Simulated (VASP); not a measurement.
Calculation: PBE GGA, VASP's PBE PAW potentials (set 64) (plane waves; VASP).

The input files of a VASP run:

**KPOINTS**
```
Automatic
0
G
1 1 1
0 0 0
```

**POSCAR**
```
NaZn35O36
1
    4.9323206973    -8.5430314063     0.0000000000
    4.9323206973     8.5430314063     0.0000000000
    0.0000000000     0.0000000000    10.5847754337
Zn O Na
35 36 1
Direct
  0.2222220000   0.1111110000   0.2500000000
  0.1111110000   0.2222220000   0.0000000000
  0.2222220000   0.1111110000   0.7500000000
  0.1111110000   0.2222220000   0.5000000000
  0.2222220000   0.4444440000   0.2500000000
  0.1111110000   0.5555560000   0.0000000000
  0.2222220000   0.4444440000   0.7500000000
  0.1111110000   0.5555560000   0.5000000000
  0.2222220000   0.7777780000   0.2500000000
  0.1111110000   0.8888890000   0.0000000000
  0.2222220000   0.7777780000   0.7500000000
  0.1111110000   0.8888890000   0.5000000000
  0.5555560000   0.1111110000   0.2500000000
  0.4444440000   0.2222220000   0.0000000000
  0.5555560000   0.1111110000   0.7500000000
  0.4444440000   0.2222220000   0.5000000000
  0.5555560000   0.4444440000   0.2500000000
  0.4444440000   0.5555560000   0.0000000000
  0.5555560000   0.4444440000   0.7500000000
  0.5555560000   0.7777780000   0.2500000000
  0.4444440000   0.8888890000   0.0000000000
  0.5555560000   0.7777780000   0.7500000000
  0.4444440000   0.8888890000   0.5000000000
  0.8888890000   0.1111110000   0.2500000000
  0.7777780000   0.2222220000   0.0000000000
  0.8888890000   0.1111110000   0.7500000000
  0.7777780000   0.2222220000   0.5000000000
  0.8888890000   0.4444440000   0.2500000000
  0.7777780000   0.5555560000   0.0000000000
  0.8888890000   0.4444440000   0.7500000000
  0.7777780000   0.5555560000   0.5000000000
  0.8888890000   0.7777780000   0.2500000000
  0.7777780000   0.8888890000   0.0000000000
  0.8888890000   0.7777780000   0.7500000000
  0.7777780000   0.8888890000   0.5000000000
  0.2222220000   0.1111110000   0.4410000000
  0.1111110000   0.2222220000   0.1910000000
  0.2222220000   0.1111110000   0.9410000000
  0.1111110000   0.2222220000   0.6910000000
  0.2230370000   0.4445880000   0.4365480000
  0.1111110000   0.5555560000   0.1910000000
  0.2222220000   0.4444440000   0.9410000000
  0.1111110000   0.5555560000   0.6910000000
  0.2222220000   0.7777780000   0.4410000000
  0.1111110000   0.8888890000   0.1910000000
  0.2222220000   0.7777780000   0.9410000000
  0.1111110000   0.8888890000   0.6910000000
  0.5555560000   0.1111110000   0.4410000000
  0.4444440000   0.2222220000   0.1910000000
  0.5555560000   0.1111110000   0.9410000000
  0.4444440000   0.2222220000   0.6910000000
  0.5520270000   0.4441260000   0.4382520000
  0.4444440000   0.5555560000   0.1910000000
  0.5555560000   0.4444440000   0.9410000000
  0.4470010000   0.5578400000   0.6929260000
  0.5553270000   0.7725700000   0.4416310000
  0.4444440000   0.8888890000   0.1910000000
  0.5555560000   0.7777780000   0.9410000000
  0.4444440000   0.8888890000   0.6910000000
  0.8888890000   0.1111110000   0.4410000000
  0.7777780000   0.2222220000   0.1910000000
  0.8888890000   0.1111110000   0.9410000000
  0.7777780000   0.2222220000   0.6910000000
  0.8888890000   0.4444440000   0.4410000000
  0.7777780000   0.5555560000   0.1910000000
  0.8888890000   0.4444440000   0.9410000000
  0.7777780000   0.5555560000   0.6910000000
  0.8888890000   0.7777780000   0.4410000000
  0.7777780000   0.8888890000   0.1910000000
  0.8888890000   0.7777780000   0.9410000000
  0.7777780000   0.8888890000   0.6910000000
  0.4398020000   0.5552580000   0.4992950000
```

### INCAR
```
! general
SYSTEM  = NaZn35O36
PREC    = Normal
ENCUT   = 400
LREAL   = Auto
LASPH   = T
ISYM    = 0
NELECT  = 645.0

! electronic loop
EDIFF   = 1E-5
NELM    = 100
NELMIN  = 4
ALGO    = Fast
LMAXMIX = 4

! smearing
ISMEAR  = 0
SIGMA   = 0.05

! functional
GGA     = PE

! spin
ISPIN   = 2
MAGMOM  = 72*0.0139
NUPDOWN = 1

! ions
IBRION  = 2
NSW     = 60
ISIF    = 2
EDIFFG  = -0.03

! output
LWAVE   = T
LCHARG  = F
LORBIT  = 10
```

POTCAR, in this order: Zn O Na_pv (PBE.64 set). Program: vasp_gam.

What VASP printed:

File OSZICAR:
```
...
RMM:   9    -0.316266247116E+03    0.12711E-05   -0.17759E-04  1659   0.238E-02    0.977E-03
RMM:  10    -0.316266250214E+03   -0.30974E-05   -0.41813E-05  1171   0.108E-02
   2 F= -.31626625E+03 E0= -.31626625E+03  d E =-.814668E+00  mag=     1.0000
       N       E                     dE             d eps       ncg     rms          rms(c)
DAV:   1    -0.316263106014E+03    0.31411E-02   -0.46658E+00  1704   0.360E+00    0.427E-01
RMM:   2    -0.316273173487E+03   -0.10067E-01   -0.11394E-01  1613   0.606E-01    0.251E-01
RMM:   3    -0.316273623915E+03   -0.45043E-03   -0.13803E-02  1642   0.220E-01    0.129E-01
RMM:   4    -0.316273445893E+03    0.17802E-03   -0.24691E-03  1735   0.888E-02    0.750E-02
RMM:   5    -0.316273396201E+03    0.49692E-04   -0.68616E-04  1654   0.438E-02    0.224E-02
RMM:   6    -0.316273407466E+03   -0.11265E-04   -0.19314E-04  1516   0.213E-02    0.152E-02
RMM:   7    -0.316273407168E+03    0.29833E-06   -0.27802E-05  1019   0.954E-03
   3 F= -.31627341E+03 E0= -.31627341E+03  d E =-.821825E+00  mag=     1.0000
       N       E                     dE             d eps       ncg     rms          rms(c)
DAV:   1    -0.316295623628E+03   -0.22216E-01   -0.35598E+01  1568   0.108E+01    0.108E+00
RMM:   2    -0.316359033666E+03   -0.63410E-01   -0.72165E-01  1579   0.166E+00    0.665E-01
RMM:   3    -0.316363039539E+03   -0.40059E-02   -0.88481E-02  1601   0.605E-01    0.341E-01
RMM:   4    -0.316362654874E+03    0.38467E-03   -0.13783E-02  1822   0.240E-01    0.214E-01
RMM:   5    -0.316362353523E+03    0.30135E-03   -0.30393E-03  1625   0.114E-01    0.718E-02
RMM:   6    -0.316362427381E+03   -0.73858E-04   -0.84652E-04  1756   0.517E-02    0.375E-02
RMM:   7    -0.316362416774E+03    0.10607E-04   -0.14571E-04  1599   0.240E-02    0.181E-02
RMM:   8    -0.316362422159E+03   -0.53848E-05   -0.46671E-05  1175   0.110E-02
   4 F= -.31636242E+03 E0= -.31636242E+03  d E =-.890150E-01  mag=     1.0000
       N       E                     dE             d eps       ncg     rms          rms(c)
DAV:   1    -0.316346914744E+03    0.15502E-01   -0.18928E+01  1600   0.779E+00    0.784E-01
RMM:   2    -0.316380317360E+03   -0.33403E-01   -0.38052E-01  1587   0.120E+00    0.482E-01
RMM:   3    -0.316382495914E+03   -0.21786E-02   -0.47043E-02  1638   0.436E-01    0.247E-01
RMM:   4    -0.316382310745E+03    0.18517E-03   -0.73682E-03  1791   0.169E-01    0.152E-01
RMM:   5    -0.316382166447E+03    0.14430E-03   -0.16091E-03  1631   0.822E-02    0.514E-02
RMM:   6    -0.316382208546E+03   -0.42099E-04   -0.46131E-04  1758   0.376E-02    0.260E-02
RMM:   7    -0.316382203598E+03    0.49471E-05   -0.85430E-05  1324   0.177E-02
   5 F= -.31638220E+03 E0= -.31638220E+03  d E =-.108796E+00  mag=     1.0000
       N       E                     dE             d eps       ncg     rms          rms(c)
DAV:   1    -0.316375909808E+03    0.62987E-02   -0.10331E+01  1616   0.575E+00    0.610E-01
RMM:   2    -0.316398722400E+03   -0.22813E-01   -0.24954E-01  1614   0.965E-01    0.359E-01
RMM:   3    -0.316400173509E+03   -0.14511E-02   -0.30628E-02  1599   0.362E-01    0.184E-01
RMM:   4    -0.316400049167E+03    0.12434E-03   -0.44862E-03  1815   0.134E-01    0.125E-01
RMM:   5    -0.316399896552E+03    0.15262E-03   -0.99200E-04  1579   0.638E-02    0.435E-02
RMM:   6    -0.316399915414E+03   -0.18862E-04   -0.26577E-04  1704   0.301E-02    0.263E-02
RMM:   7    -0.316399912052E+03    0.33625E-05   -0.61391E-05  1246   0.145E-02
   6 F= -.31639991E+03 E0= -.31639991E+03  d E =-.177085E-01  mag=     1.0000
       N       E                     dE             d eps       ncg     rms          rms(c)
DAV:   1    -0.316396986625E+03    0.29288E-02   -0.22991E+00  1664   0.272E+00    0.284E-01
RMM:   2    -0.316402066289E+03   -0.50797E-02   -0.55522E-02  1602   0.456E-01    0.172E-01
RMM:   3    -0.316402396753E+03   -0.33046E-03   -0.69367E-03  1631   0.173E-01    0.890E-02
RMM:   4    -0.316402362857E+03    0.33896E-04   -0.10033E-03  1792   0.633E-02    0.609E-02
RMM:   5    -0.316402328876E+03    0.33981E-04   -0.25045E-04  1509   0.311E-02    0.206E-02
RMM:   6    -0.316402333787E+03   -0.49111E-05   -0.66413E-05  1385   0.148E-02
   7 F= -.31640233E+03 E0= -.31640233E+03  d E =-.201302E-01  mag=     1.0000
       N       E                     dE             d eps       ncg     rms          rms(c)
DAV:   1    -0.316402221405E+03    0.10747E-03   -0.57759E-02  1728   0.433E-01    0.449E-02
RMM:   2    -0.316402359495E+03   -0.13809E-03   -0.14928E-03  1606   0.749E-02    0.289E-02
RMM:   3    -0.316402368629E+03   -0.91341E-05   -0.19056E-04  1519   0.282E-02    0.165E-02
RMM:   4    -0.316402367408E+03    0.12210E-05   -0.28481E-05  1049   0.107E-02
   8 F= -.31640237E+03 E0= -.31640237E+03  d E =-.201638E-01  mag=     1.0000
       N       E                     dE             d eps       ncg     rms          rms(c)
DAV:   1    -0.316401164413E+03    0.12042E-02   -0.27401E+00  1616   0.310E+00    0.278E-01
RMM:   2    -0.316405886305E+03   -0.47219E-02   -0.51961E-02  1555   0.463E-01    0.181E-01
RMM:   3    -0.316406191656E+03   -0.30535E-03   -0.67269E-03  1623   0.174E-01    0.939E-02
RMM:   4    -0.316406157728E+03    0.33928E-04   -0.91298E-04  1733   0.636E-02    0.628E-02
RMM:   5    -0.316406125067E+03    0.32661E-04   -0.22434E-04  1567   0.318E-02    0.227E-02
RMM:   6    -0.316406130037E+03   -0.49701E-05   -0.65210E-05  1420   0.153E-02
   9 F= -.31640613E+03 E0= -.31640613E+03  d E =-.376263E-02  mag=     1.0000
       N       E                     dE             d eps       ncg     rms          rms(c)
DAV:   1    -0.316405769914E+03    0.35515E-03   -0.31758E-01  1648   0.105E+00    0.962E-02
RMM:   2    -0.316406339790E+03   -0.56988E-03   -0.62458E-03  1559   0.160E-01    0.633E-02
RMM:   3    -0.316406377089E+03   -0.37299E-04   -0.80776E-04  1613   0.599E-02    0.340E-02
RMM:   4    -0.316406373002E+03    0.40866E-05   -0.11262E-04  1558   0.220E-02    0.219E-02
RMM:   5    -0.316406369036E+03    0.39661E-05   -0.26587E-05  1002   0.114E-02
  10 F= -.31640637E+03 E0= -.31640637E+03  d E =-.400163E-02  mag=     1.0000
       N       E                     dE             d eps       ncg     rms          rms(c)
DAV:   1    -0.316406276208E+03    0.96794E-04   -0.91554E-01  1620   0.181E+00    0.148E-01
RMM:   2    -0.316407676232E+03   -0.14000E-02   -0.15323E-02  1553   0.256E-01    0.913E-02
RMM:   3    -0.316407766297E+03   -0.90065E-04   -0.19629E-03  1606   0.952E-02    0.482E-02
RMM:   4    -0.316407759184E+03    0.71131E-05   -0.25481E-04  1667   0.341E-02    0.323E-02
RMM:   5    -0.316407750399E+03    0.87858E-05   -0.57071E-05  1301   0.165E-02
  11 F= -.31640775E+03 E0= -.31640775E+03  d E =-.138136E-02  mag=     1.0000
       N       E                     dE             d eps       ncg     rms          rms(c)
DAV:   1    -0.316407008023E+03    0.75116E-03   -0.61493E-01  1632   0.148E+00    0.124E-01
RMM:   2    -0.316407953453E+03   -0.94543E-03   -0.10359E-02  1554   0.210E-01    0.786E-02
RMM:   3    -0.316408016949E+03   -0.63496E-04   -0.13378E-03  1600   0.786E-02    0.401E-02
RMM:   4    -0.316408013955E+03    0.29941E-05   -0.18389E-04  1682   0.287E-02    0.284E-02
RMM:   5    -0.316408007446E+03    0.65089E-05   -0.39161E-05  1153   0.133E-02
  12 F= -.31640801E+03 E0= -.31640801E+03  d E =-.163841E-02  mag=     1.0000
       N       E                     dE             d eps       ncg     rms          rms(c)
DAV:   1    -0.316407199107E+03    0.81485E-03   -0.11858E+00  1624   0.204E+00    0.153E-01
RMM:   2    -0.316408907687E+03   -0.17086E-02   -0.18563E-02  1563   0.277E-01    0.830E-02
RMM:   3    -0.316409023517E+03   -0.11583E-03   -0.24348E-03  1637   0.105E-01    0.471E-02
RMM:   4    -0.316409021979E+03    0.15381E-05   -0.33246E-04  1725   0.376E-02    0.305E-02
RMM:   5    -0.316409012874E+03    0.91049E-05   -0.61436E-05  1281   0.170E-02
  13 F= -.31640901E+03 E0= -.31640901E+03  d E =-.100543E-02  mag=     1.0000
```

**OUTCAR**
```
------------------------ aborting loop because EDIFF is reached ----------------------------------------
  FORCE on cell =-STRESS in cart. coord.  units (eV):
  Direction    XX          YY          ZZ          XY          YZ          ZX
  --------------------------------------------------------------------------------------
  Total        0.2328582      0.7186919     -3.2219244     -0.0109192     -0.0040817      0.0207697
  in kB        0.4182416      1.2908578     -5.7869665     -0.0196123     -0.0073313      0.0373049
  external PRESSURE =      -1.3592890 kB  Pullay stress =       0.0000000 kB
  volume of cell :      892.02
      direct lattice vectors                 reciprocal lattice vectors
     4.932320697 -8.543031406  0.000000000     0.101372159 -0.058527234  0.000000000
     4.932320697  8.543031406  0.000000000     0.101372159  0.058527234  0.000000000
     0.000000000  0.000000000 10.584775434     0.000000000  0.000000000  0.094475316
  FREE ENERGIE OF THE ION-ELECTRON SYSTEM (eV)
  ---------------------------------------------------
  free  energy   TOTEN  =      -316.4090128739 eV

  energy  without entropy=     -316.4090128739  energy(sigma->0) =     -316.40901287

 total charge

# of ion       s       p       d       tot
------------------------------------------
    1        0.453   0.461   9.893  10.807
    2        0.455   0.466   9.896  10.817
    3        0.454   0.462   9.895  10.810
    4        0.459   0.477   9.898  10.833
    5        0.455   0.465   9.895  10.815
    6        0.455   0.466   9.896  10.817
    7        0.456   0.470   9.896  10.822
    8        0.458   0.477   9.898  10.833
    9        0.453   0.460   9.893  10.807
   10        0.454   0.461   9.894  10.808
   11        0.453   0.462   9.895  10.810
   12        0.454   0.463   9.895  10.811
   13        0.452   0.459   9.893  10.805
   14        0.455   0.466   9.896  10.816
   15        0.454   0.463   9.895  10.812
   16        0.458   0.477   9.898  10.833
   17        0.455   0.465   9.895  10.815
   18        0.447   0.449   9.892  10.788
   19        0.456   0.470   9.896  10.822
   20        0.455   0.465   9.895  10.815
   21        0.455   0.466   9.896  10.816
   22        0.456   0.470   9.896  10.822
   23        0.458   0.477   9.898  10.833
   24        0.452   0.459   9.893  10.805
   25        0.453   0.460   9.894  10.807
   26        0.454   0.463   9.895  10.811
   27        0.451   0.459   9.893  10.804
   28        0.452   0.459   9.893  10.805
   29        0.455   0.466   9.896  10.817
   30        0.454   0.463   9.895  10.811
   31        0.458   0.476   9.898  10.833
   32        0.453   0.461   9.893  10.807
   33        0.455   0.466   9.896  10.816
   34        0.454   0.462   9.895  10.810
   35        0.459   0.477   9.898  10.834
   36        1.576   3.461   0.000   5.037
   37        1.577   3.464   0.000   5.040
   38        1.577   3.462   0.000   5.039
   39        1.576   3.461   0.000   5.037
   40        1.574   3.486   0.000   5.060
   41        1.577   3.464   0.000   5.040
   42        1.577   3.464   0.000   5.041
   43        1.576   3.461   0.000   5.037
   44        1.576   3.461   0.000   5.037
   45        1.577   3.462   0.000   5.039
   46        1.577   3.462   0.000   5.039
   47        1.577   3.463   0.000   5.040
   48        1.577   3.468   0.000   5.046
   49        1.577   3.464   0.000   5.040
   50        1.577   3.463   0.000   5.040
   51        1.576   3.461   0.000   5.037
   52        1.574   3.486   0.000   5.060
   53        1.576   3.454   0.000   5.030
   54        1.577   3.464   0.000   5.041
   55        1.573   3.483   0.000   5.057
   56        1.574   3.486   0.000   5.060
   57        1.577   3.464   0.000   5.040
   58        1.577   3.464   0.000   5.041
   59        1.576   3.461   0.000   5.037
   60        1.577   3.469   0.000   5.046
   61        1.577   3.460   0.000   5.037
   62        1.577   3.463   0.000   5.040
   63        1.576   3.462   0.000   5.039
   64        1.577   3.468   0.000   5.046
   65        1.577   3.464   0.000   5.040
   66        1.577   3.463   0.000   5.040
   67        1.576   3.461   0.000   5.037
   68        1.576   3.461   0.000   5.037
   69        1.577   3.464   0.000   5.040
   70        1.577   3.462   0.000   5.039
   71        1.576   3.461   0.000   5.037
   72        0.081   6.022   0.000   6.103
--------------------------------------------------
tot         72.737 147.058 346.331 566.126

 magnetization (x)

# of ion       s       p       d       tot
------------------------------------------
    1        0.010   0.000  -0.001   0.009
    2        0.009   0.000  -0.001   0.009
    3        0.010   0.000  -0.001   0.009
    4        0.008   0.000  -0.000   0.008
    5        0.009   0.000  -0.000   0.009
    6        0.009   0.000  -0.001   0.009
    7        0.009   0.000  -0.000   0.009
    8        0.008   0.000  -0.000   0.008
    9        0.010   0.000  -0.001   0.009
...
```
(Selected blocks of OUTCAR.)

### CONTCAR
```
NaZn35O36
   1.00000000000000
     4.9323206972999998   -8.5430314063000008    0.0000000000000000
     4.9323206972999998    8.5430314063000008    0.0000000000000000
     0.0000000000000000    0.0000000000000000   10.5847754337000008
  Zn              O               Na
    35    36     1
Direct
     0.2223066069210981    0.1113305106686761    0.2512807093270052
     0.1105581310936912    0.2212453192849202    0.0005184415314242
     0.2224211713862457    0.1114400289234053    0.7500889638173610
     0.1101890609684580    0.2227406725468448    0.4999129101349187
     0.2209672191161998    0.4438265641517155    0.2501088766796547
     0.1104956875317847    0.5559305919873279    0.0005032571596427
     0.2224726925002936    0.4446298502387130    0.7518999242387284
     0.1100835520551881    0.5541041830319735    0.4999385654544133
     0.2224045247465944    0.7776031843027579    0.2513093775111624
     0.1111384052778530    0.8888816066486496    0.0013111820954474
     0.2225142352075737    0.7776520593909532    0.7501142988195725
     0.1111639210526156    0.8887694308901170    0.5011176611193248
     0.5552612612413059    0.1109369655228388    0.2518580834707094
     0.4441042073895249    0.2213512721578823    0.0006658230253643
     0.5560870164105423    0.1114272703913085    0.7502253459538053
     0.4456972091228887    0.2229781010595929    0.5000142624186964
     0.5558717149669927    0.4439269586466850    0.2504274408249336
     0.4445257395603094    0.5556368673416737    0.9982082023520690
     0.5554659303472208    0.4445986463085310    0.7518262234226230
     0.5560319699187827    0.7786029797638030    0.2505425657192657
     0.4441521121650139    0.8894101725849749    0.0008239770737843
     0.5555529547800564    0.7776060780408466    0.7518106904829779
     0.4459430846553755    0.8892804735422026    0.5000960720232711
     0.8890273260346866    0.1109329196527495    0.2519256797786870
     0.7777898321874248    0.2222477324683198    0.0013221011187845
     0.8888261857738254    0.1115122713128120    0.7501304760479544
     0.7777486840796545    0.2221570887409841    0.4988371255243253
     0.8890195584714676    0.4447925562277761    0.2518624298152493
     0.7786528081353806    0.5558873175967998    0.0007090928982264
     0.8887447390637518    0.4440856708309585    0.7500061572429213
     0.7763108021150185    0.5541813911768932    0.4999952010873542
     0.8886744949453990    0.7776750988630203    0.2512931969934915
     0.7787166621151710    0.8894585035822096    0.0007400184982565
     0.8886581469774905    0.7775922136184673    0.7502589463058809
     0.7766609418232095    0.8889353172740394    0.5002227116276874
     0.2218406968558083    0.1104998988727931    0.4407645444427172
     0.1101916082058246    0.2200433049924888    0.1887307661954873
     0.2219286069673927    0.1103977741909055    0.9395218609885249
     0.1108208218109589    0.2218101302476966    0.6906288684062888
     0.2011192355457519    0.4339227429162520    0.4335715677798469
     0.1101918879577810    0.5567856044790974    0.1886849900057610
     0.2197726882290394    0.4431993778727949    0.9429435005751757
     0.1107961796174521    0.5557109547808342    0.6906589672124023
     0.2220770098538418    0.7779929571097884    0.4408122914154589
     0.1111459944572945    0.8888758772519195    0.1904199362885050
     0.2219854745596645    0.7781584442134600    0.9395560624006425
     0.1111646738630790    0.8888803157158588    0.6906549647888536
     0.5554100497428899    0.1109892926274736    0.4402683487082856
     0.4431317567203673    0.2201069685973665    0.1888673583688436
     0.5562030804090129    0.1114370363925550    0.9395642707746324
     0.4444210802410309    0.2217847733441431    0.6907172256900059
     0.5649929918047316    0.4343384793574852    0.4338664879691209
     0.4442546136582901    0.5554970513762482    0.1892281438787677
     0.5567891339430243    0.4432285369294444    0.9429117431576237
     0.4444586269666082    0.5555996471127987    0.7104251917608145
     0.5653769263218515    0.7973055123848334    0.4340056860796671
     0.4432849268946719    0.8896533307140719    0.1889441169147837
     0.5568993318427401    0.7803035170134290    0.9428825109556678
     0.4445385997776478    0.8893993843522918    0.6907662465636627
     0.8884926217618877    0.1105805803570765    0.4403136173108146
     0.7777954998054910    0.2222604219021001    0.1903422642133735
     0.8885629937569346    0.1114527378947576    0.9394825024259315
     0.7777870208190063    0.2222487062101890    0.6894614323800770
     0.8883591937303408    0.4444337918139638    0.4402370173257714
     0.7797214887477680    0.5567961202781183    0.1888815102988302
     0.8885132011827931    0.4437793265808119    0.9394105167271359
     0.7782252018767205    0.5557255069845272    0.6907211310028242
     0.8894590257808386    0.7780231851644912    0.4407997295707949
     0.7798494364492289    0.8897130356236668    0.1888952512866653
     0.8896215456857536    0.7780989070705782    0.9396399795869754
     0.7783770925817062    0.8893446722910813    0.6908384889810126
     0.4431730914366824    0.5548582262111904    0.5003269159733588
```

At this cut-off the stress carries a Pulay error, which pulls relaxed volumes low. The cell is charged, with a uniform compensating background. The supercell is sampled at Γ alone, which is coarse: total energies, pressure and levels can be off, energies of defects by several tenths of an eV.

The cell is a supercell with a defect, built from ZnO (wurtzite): Na_Zn, charge -2. The acceptor is already full at charge -1: the further electron sits in the conduction band, with its spin spread over the whole cell, so this is not a localised charge state of the defect.
